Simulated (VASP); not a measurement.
```xyz
4
Lattice="1.8231 -3.1578 0.0000 1.8231 3.1578 0.0000 0.0000 0.0000 5.4966" Properties=species:S:1:pos:R:3 pbc="T T T"
Mn     3.6463     0.0000     2.7483
Mn     3.6463     0.0000     5.4966
As     1.8231     1.0526     1.3741
As     1.8231    -1.0526     4.1224
```
Starting moments (μB, in the order of the record's atoms Mn Mn As As): 2.9 2.9 -0.1 -0.1.

These are PBE GGA, VASP's PBE PAW potentials (set 64) (plane waves; VASP) values and carry that method's errors. Numerical set-up: 480 eV cut-off, 18×18×8 Γ-centred mesh, first-order Methfessel-Paxton smearing of 0.10 eV, potentials Mn_pv As.

Each row applies one change to this cell, which was relaxed at other settings and keeps the small stress of the first row; at a fixed cut-off the stress holds a Pulay part, so it need not integrate to ΔE exactly. Stress is in GPa, positive when the cell is compressed.

```tsv
change	ΔE (meV/atom)	σxx	σyy	σzz	largest shear component, with its sign (GPa)	largest force (eV/Å)	moment (μB)
none	0.0	0.32	0.32	0.27	0.00	0.000	5.61
isotropic strain of +0.5 %	-0.1	-0.24	-0.24	-0.69	0.00	0.000	5.80
isotropic strain of -0.5 %	1.4	1.32	1.32	1.61	0.00	0.000	5.46
isotropic strain of +1.0 %	0.6	-0.80	-0.80	-1.54	0.00	0.000	5.97
isotropic strain of -1.0 %	4.7	2.81	2.81	3.13	0.00	0.000	5.36
isotropic strain of +1.5 %	2.6	-1.61	-1.61	-2.52	0.00	0.000	6.10
isotropic strain of -1.5 %	10.4	4.52	4.52	4.55	0.00	0.000	5.25
isotropic strain of +2.0 %	6.0	-2.51	-2.51	-3.58	0.00	0.000	6.19
isotropic strain of -2.0 %	18.2	6.11	6.11	5.97	0.00	0.000	5.11
isotropic strain of +2.5 %	11.0	-3.43	-3.43	-4.63	0.00	0.000	6.27
isotropic strain of -2.5 %	28.2	7.66	7.66	7.57	0.00	0.000	4.93
isotropic strain of +3.0 %	17.4	-4.17	-4.17	-5.48	0.00	0.000	6.37
isotropic strain of -3.0 %	40.3	9.30	9.30	9.18	0.00	0.000	4.75
```

Failed runs are left out, and for metals the shear rows, which the mesh's noise covers.

The compound is MnAs in the NiAs type structure. The spin order is the one that the start imposed; others were not tried in this run.
